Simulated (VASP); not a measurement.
The system is Ti2BN.

```
Ti B N
1.0
     3.62580    0.00000    0.00000
    -1.81290    3.14004    0.00000
     0.00000    0.00000    3.80709
Ti B N
2 1 1
Direct
  0.33333 0.66667 0.00000
  0.66667 0.33333 0.00000
  0.00000 0.00000 0.50000
  0.00000 0.00000 0.00000
```

The cell was built by a generator and needn't be a form met in nature.

| Item | Value |
| --- | --- |
| Program | VASP 6.6.1 |
| Task | relaxation of cell and atoms |
| Functional | PBE |
| Potentials or basis | VASP PAW PBE potentials, release 64 (Ti_sv, B, N) |
| Cutoff | 520 eV |
| k mesh | 5 × 5 × 4 |
| Occupations | gaussian, width 0.15 eV |
| Spin | no spin polarisation |

At the start: pressure 28.2 GPa; volume 10.84 Å³/atom.

Question: Where does the relaxation end?

Answer: Over 12 steps the energy falls by 1027.5 meV/atom and the volume is 11.19 Å³/atom (+3.3 %); space group P6/mmm (No. 191, to 0.05 Å).

Step by step:
```
step  energy change (eV)  largest force (eV/Å)  pressure (GPa)  volume (Å³)
   1              0.0000                0.0000           28.22        43.34
   2             -1.9877                0.0000          -22.57        55.27
   3             -2.0359                0.0000          -18.72        53.21
   4             -4.0566                0.0000           -7.00        46.19
   5             -4.1066                0.0000           -1.49        45.36
   6             -4.1057                0.0000           -0.73        45.19
   7             -4.1091                0.0000            0.13        44.78
   8             -4.1093                0.0000            1.11        44.48
   9             -4.1094                0.0000            1.11        44.56
  10             -4.1093                0.0000            1.00        44.67
  11             -4.1086                0.0000           -0.31        44.94
  12             -4.1102                0.0000           -0.44        44.77
```

Final structure:
```
Ti B N
1.0
     4.27318    0.00000    0.00000
    -2.13659    3.70068    0.00000
     0.00000    0.00000    2.83104
Ti B N
2 1 1
Direct
  0.33333 0.66667 0.00000
  0.66667 0.33333 0.00000
  0.00000 0.00000 0.50000
  0.00000 0.00000 0.00000
```

Caveat: the k mesh is coarse (spacing up to 0.41 Å⁻¹), so the values aren't converged; the relaxation stopped at a loose force limit of 0.08 eV/Å, so its end isn't a converged minimum.

The PBE cell relaxation behind this (4 atoms in its input) took 1.9 min of wall time on one MPI rank of Intel Xeon Platinum 8559C (Emerald Rapids). The command was `mpirun -np 1 vasp_std > vasp.out`. The host was shared, so the time is rough.
